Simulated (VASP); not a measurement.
Computed with HSE06 screened hybrid, VASP's PBE PAW potentials (set 64) (plane waves; VASP).

VASP input:

**INCAR**
```
SYSTEM  =  Ga35N36Si
PREC  =  Normal; ENCUT  =  400; LREAL  =  Auto
LASPH  =  .TRUE.; ISYM  =  0; NELECT  =  286.0
EDIFF  =  1E-5; NELM  =  50; NELMIN  =  4
ALGO  =  Normal; LMAXMIX  =  4
ISMEAR  =  0; SIGMA  =  0.05
GGA  =  PE; LHFCALC  =  .TRUE.; AEXX  =  0.25
HFSCREEN  =  0.2; PRECFOCK  =  Fast
ISIF  =  0
LWAVE  =  .FALSE.; LCHARG  =  .FALSE.
```

File KPOINTS:
```
kpoints
0
gamma
1 1 1
```

File POSCAR:
```
Ga35N36Si
1
    4.8683178927    -8.4321738171     0.0000000000
    4.8683178927     8.4321738171     0.0000000000
    0.0000000000     0.0000000000    10.5562839806
Ga N Si
35 36 1
Direct
  0.2221720868   0.1110147645   0.2500784685
  0.1115953262   0.2232335796   0.0001224131
  0.2217538611   0.1103275837   0.7505161664
  0.1127181845   0.2218255493   0.5006495954
  0.2249693310   0.4457982425   0.2509271309
  0.1116380122   0.5549740326   0.0001018560
  0.2216748815   0.4438807036   0.7470474525
  0.1126415876   0.5571249802   0.5009028720
  0.2220654148   0.7776428119   0.2502121143
  0.1110600468   0.8888475672   0.0005267127
  0.2218273109   0.7777216977   0.7506650881
  0.1108131606   0.8885340560   0.5000307863
  0.5556721327   0.1111079962   0.2505562616
  0.4448258604   0.2231841766   0.0002821457
  0.5552591438   0.1107291328   0.7504836850
  0.4421683556   0.2216885565   0.5007082160
  0.5537801532   0.4458204200   0.2510423288
  0.4443622092   0.5554810604   0.9991563875
  0.5550797623   0.4437863516   0.7470595375
  0.5539975901   0.7746500874   0.2510244725
  0.4448709775   0.8882161208   0.0003950412
  0.5551118953   0.7773903648   0.7471588554
  0.4421818923   0.8862640303   0.5007574407
  0.8887085589   0.1110765888   0.2504912750
  0.7777027825   0.2221515261   0.0003598026
  0.8886588159   0.1107832061   0.7504069404
  0.7776464983   0.2219807524   0.5008585162
  0.8886502925   0.4442818652   0.2505275279
  0.7765276397   0.5549883298   0.0003877065
  0.8885506067   0.4442916665   0.7504899712
  0.7771309139   0.5570363730   0.5008007337
  0.8887787253   0.7777599066   0.2502474542
  0.7765476915   0.8882248303   0.0002250521
  0.8888908249   0.7775679514   0.7506994988
  0.7772648021   0.8863751603   0.5009617295
  0.2218270479   0.1105171625   0.4377011324
  0.1118009591   0.2239116869   0.1893153594
  0.2223316688   0.1113590187   0.9386165718
  0.1109145573   0.2217947751   0.6879759881
  0.2418143429   0.4540903136   0.4442649979
  0.1116901458   0.5544906414   0.1893047338
  0.2233749198   0.4449777974   0.9350720970
  0.1108580653   0.5554058793   0.6881371394
  0.2218184601   0.7774479553   0.4378245216
  0.1109902990   0.8887733062   0.1882693188
  0.2223303148   0.7775180005   0.9387057733
  0.1106743005   0.8884130075   0.6883313579
  0.5549937167   0.1104528670   0.4386670109
  0.4453773813   0.2238740922   0.1894442481
  0.5549921563   0.1107326641   0.9386498332
  0.4439997958   0.2217045764   0.6880193397
  0.5450474475   0.4539588238   0.4443210968
  0.4442746738   0.5554757763   0.1861225099
  0.5547318482   0.4449153993   0.9351095575
  0.4440092465   0.5551153445   0.6702981117
  0.5451825964   0.7572014548   0.4442637551
  0.4453269527   0.8879974559   0.1895378768
  0.5547464830   0.7763626189   0.9351482741
  0.4440367037   0.8884677964   0.6880289748
  0.8886881642   0.1104605293   0.4386060487
  0.7777397342   0.2222000115   0.1881861105
  0.8890310144   0.1108072307   0.9385365396
  0.7775215745   0.2219481535   0.6887190443
  0.8886456747   0.4444733199   0.4386533613
  0.7758169762   0.5545343448   0.1895267654
  0.8889205683   0.4448438417   0.9386292136
  0.7774092325   0.5553587799   0.6880697262
  0.8886859458   0.7775113691   0.4378502376
  0.7758932499   0.8880108901   0.1893545066
  0.8884048278   0.7774571192   0.9387748729
  0.7774715402   0.8884486818   0.6881681603
  0.4439600852   0.5550362914   0.4998885972
```

POTCAR, in this order: Ga N Si (PBE.64 set). Program: vasp_gam. Read from the step before: WAVECAR.

Output of the run:

### OSZICAR
```
       N       E                     dE             d eps       ncg     rms          rms(c)
DAV:   1    -0.539671323062E+03   -0.53967E+03   -0.22087E+01   369   0.123E+01    0.974E+00
DAV:   2    -0.539829787487E+03   -0.15846E+00   -0.69009E-01   441   0.140E+00    0.672E+00
DAV:   3    -0.539793263430E+03    0.36524E-01   -0.19997E-02   414   0.366E-01    0.395E+00
DAV:   4    -0.539830538265E+03   -0.37275E-01   -0.20088E-02   405   0.291E-01    0.243E+00
DAV:   5    -0.539858878189E+03   -0.28340E-01   -0.23275E-02   405   0.331E-01    0.141E+00
DAV:   6    -0.539851835182E+03    0.70430E-02   -0.55474E-03   414   0.220E-01    0.801E-01
DAV:   7    -0.539849402398E+03    0.24328E-02   -0.31842E-03   423   0.138E-01    0.443E-01
DAV:   8    -0.539848663735E+03    0.73866E-03   -0.83720E-04   423   0.772E-02    0.249E-01
DAV:   9    -0.539848440373E+03    0.22336E-03   -0.56245E-04   423   0.635E-02    0.135E-01
DAV:  10    -0.539848398891E+03    0.41482E-04   -0.15173E-04   414   0.324E-02    0.750E-02
DAV:  11    -0.539848381831E+03    0.17060E-04   -0.66076E-05   387   0.210E-02    0.412E-02
DAV:  12    -0.539848382726E+03   -0.89453E-06   -0.30224E-05   216   0.123E-02
   1 F= -.53984838E+03 E0= -.53984838E+03  d E =-.125463E-04
```

File OUTCAR:
```
------------------------ aborting loop because EDIFF is reached ----------------------------------------
  volume of cell :      866.68
      direct lattice vectors                 reciprocal lattice vectors
     4.868317893 -8.432173817  0.000000000     0.102704879 -0.059296690  0.000000000
     4.868317893  8.432173817  0.000000000     0.102704879  0.059296690  0.000000000
     0.000000000  0.000000000 10.556283981     0.000000000  0.000000000  0.094730305
  FREE ENERGIE OF THE ION-ELECTRON SYSTEM (eV)
  ---------------------------------------------------
  free  energy   TOTEN  =      -539.8483827257 eV

  energy  without entropy=     -539.8483701794  energy(sigma->0) =     -539.84837645

  exchange ACFDT corr.  =         0.00000000  see jH, gK, PRB 81, 115126
```
(Selected blocks of OUTCAR.)

The cell is charged, with a uniform compensating background. The supercell is sampled at Γ alone, which is coarse: total energies, pressure and levels can be off, energies of defects by several tenths of an eV.

The cell is a supercell with a defect, built from GaN (wurtzite): Si_Ga, charge +3. Silicon on a gallium site is a single donor, so this charge also takes two electrons from the top of the valence band: it is no ordinary charge state of the donor. The cell's shape comes from a PBE relaxation. The run is not spin-polarised, so no state with unpaired spins was tried.
